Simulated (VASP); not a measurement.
Computed with HSE06 screened hybrid, VASP's PBE PAW potentials (set 64) (plane waves; VASP).

VASP input:

**KPOINTS**
```
K-points
0
Gamma
1 1 1
0 0 0
```

POSCAR:
```
Ga32As33
1
   11.5222104212     0.0000000000     0.0000000000
    0.0000000000    11.5222104212     0.0000000000
    0.0000000000     0.0000000000    11.5222104212
Ga As
32 33
Direct
  0.4989527270   0.0013675615   0.9952207582
  0.7529051854   0.2492873426   0.9976766696
  0.7552930402   0.0015217752   0.2510764442
  0.0002287184   0.9981571981   0.0004166954
  0.2470418462   0.2498199539   0.0033116222
  0.5030128132   0.5001829045   0.0030990205
  0.7498558067   0.7518626680   0.0004458325
  0.2459397614   0.9888322435   0.2465793667
  0.5019546093   0.2293280398   0.2473738327
  0.7462101005   0.4999951655   0.2477188702
  0.5038480715   0.9890928300   0.5038100205
  0.7463819547   0.2500234638   0.5028846281
  0.7500345258   0.9980799413   0.7505277797
  0.9972832270   0.5006516211   0.9978096133
  0.2510022186   0.7485374003   0.9953102110
  0.0035137768   0.2501348029   0.2476441419
  0.2481378394   0.5206151608   0.2478794482
  0.5038102131   0.7611562953   0.2468103210
  0.9944899884   0.0016348427   0.4994405628
  0.2477657954   0.2296066525   0.5020709199
  0.5016905149   0.5206820553   0.5026616632
  0.7552209206   0.7482239962   0.4994642989
  0.2508681014   0.0015746727   0.7550571565
  0.5029757612   0.2497401752   0.7469615053
  0.7527526792   0.5007032540   0.7527487772
  0.9947296866   0.7483748663   0.2509373059
  0.0035236060   0.4997507938   0.5027049120
  0.2457588308   0.7612218177   0.5040959050
  0.9973951243   0.2493071646   0.7525330440
  0.2471153235   0.5001823586   0.7468368010
  0.4989504419   0.7485980688   0.7550000881
  0.0000486942   0.7519254865   0.7506990384
  0.6305976305   0.1190583034   0.1196670739
  0.8749481420   0.3750103067   0.1254609596
  0.8748899938   0.1328381611   0.3751253490
  0.1252303550   0.1218357138   0.1256320462
  0.3749716756   0.3750818936   0.1308702345
  0.6245117126   0.6283180568   0.1256917760
  0.8750301935   0.8750205267   0.1250758599
  0.3749889562   0.1023608056   0.3749364825
  0.6183474677   0.3748395446   0.3751402859
  0.8749769018   0.6172095498   0.3751963420
  0.6248962769   0.1217331943   0.6249677381
  0.8749437502   0.3750407876   0.6249291696
  0.8752682828   0.1220504294   0.8752231655
  0.1196794722   0.6307014871   0.1199391650
  0.3749881403   0.8749749671   0.1175282014
  0.1312023388   0.3751359160   0.3748416627
  0.3747627356   0.6478081312   0.3755306926
  0.6333515061   0.8750139913   0.3753886108
  0.1196230423   0.1193283691   0.6302809127
  0.3748448664   0.3746918669   0.6191648749
  0.6302504193   0.6305483436   0.6305869737
  0.8749187232   0.8748743835   0.6255011655
  0.3749983043   0.1324706045   0.8751930409
  0.6252492616   0.3748920837   0.8750968972
  0.8749120136   0.6278832066   0.8754172340
  0.1165271294   0.8750322427   0.3753214530
  0.1249765816   0.6281249152   0.6249369585
  0.3749317534   0.8751032061   0.6329243501
  0.1248741862   0.3750477862   0.8751171353
  0.3749055249   0.6175468562   0.8750915382
  0.6248731196   0.8749029868   0.8751917876
  0.1251535012   0.8751469869   0.8752673414
  0.3756291376   0.3749798231   0.3749632678
```

INCAR:
```
# general
SYSTEM   = Ga32As33
PREC     = Normal
ENCUT    = 400
LREAL    = Auto
LASPH    = T   # aspherical one-centre terms
ISYM     = 0
NELECT   = 262.0

# electronic loop
EDIFF    = 1E-5   # SCF stop (eV)
NELM     = 50   # most electronic steps
NELMIN   = 4
ALGO     = Normal   # blocked Davidson
LMAXMIX  = 4   # l cut-off of mixed one-centre charges

# smearing
ISMEAR   = 0
SIGMA    = 0.05   # width (eV)

# functional
GGA      = PE   # PBE
LHFCALC  = T
AEXX     = 0.25
HFSCREEN = 0.2
PRECFOCK = Fast

# ions
ISIF     = 0

# output
LWAVE    = F
LCHARG   = F
```

POTCAR, in this order: Ga As (PBE.64 set). Program: vasp_gam. Read from the step before: WAVECAR.

Output

File OSZICAR:
```
       N       E                     dE             d eps       ncg     rms          rms(c)
DAV:   1    -0.310810718438E+03   -0.31081E+03   -0.22463E+01   328   0.126E+01    0.135E+01
DAV:   2    -0.310950684591E+03   -0.13997E+00   -0.56969E-01   356   0.115E+00    0.897E+00
DAV:   3    -0.310895192894E+03    0.55492E-01   -0.37583E-02   384   0.343E-01    0.526E+00
DAV:   4    -0.310874342946E+03    0.20850E-01   -0.16964E-02   376   0.214E-01    0.297E+00
DAV:   5    -0.310867843435E+03    0.64995E-02   -0.46500E-03   384   0.108E-01    0.168E+00
DAV:   6    -0.310865599055E+03    0.22444E-02   -0.10769E-03   356   0.581E-02    0.940E-01
DAV:   7    -0.310864832971E+03    0.76608E-03   -0.35669E-04   356   0.354E-02    0.517E-01
DAV:   8    -0.310864592353E+03    0.24062E-03   -0.11937E-04   356   0.210E-02    0.282E-01
DAV:   9    -0.310864523833E+03    0.68520E-04   -0.37300E-05   284   0.124E-02    0.152E-01
DAV:  10    -0.310864508738E+03    0.15094E-04   -0.13910E-05   188   0.801E-03    0.833E-02
DAV:  11    -0.310864508552E+03    0.18607E-06   -0.56717E-06   200   0.491E-03
   1 F= -.31086451E+03 E0= -.31086451E+03  d E =-.278436E-09
```

### OUTCAR
```
------------------------ aborting loop because EDIFF is reached ----------------------------------------
  volume of cell :     1529.70
      direct lattice vectors                 reciprocal lattice vectors
    11.522210421  0.000000000  0.000000000     0.086788903  0.000000000  0.000000000
     0.000000000 11.522210421  0.000000000     0.000000000  0.086788903  0.000000000
     0.000000000  0.000000000 11.522210421     0.000000000  0.000000000  0.086788903
  FREE ENERGIE OF THE ION-ELECTRON SYSTEM (eV)
  ---------------------------------------------------
  free  energy   TOTEN  =      -310.8645085523 eV

  energy  without entropy=     -310.8645085520  energy(sigma->0) =     -310.86450855

  exchange ACFDT corr.  =         0.00000000  see jH, gK, PRB 81, 115126
```
(Selected blocks of OUTCAR.)

The cell is charged, with a uniform compensating background. The supercell is sampled at Γ alone, which is coarse: total energies, pressure and levels can be off, energies of defects by several tenths of an eV.

The cell is a supercell with a defect, built from GaAs (zinc blende): As_i, charge -1, with the extra As at the tetrahedral site among four Ga. This need not be the lowest structure: split interstitials, where two atoms share a lattice site, can lie lower. The cell's shape comes from a PBE relaxation. The run is not spin-polarised, so no state with unpaired spins was tried.
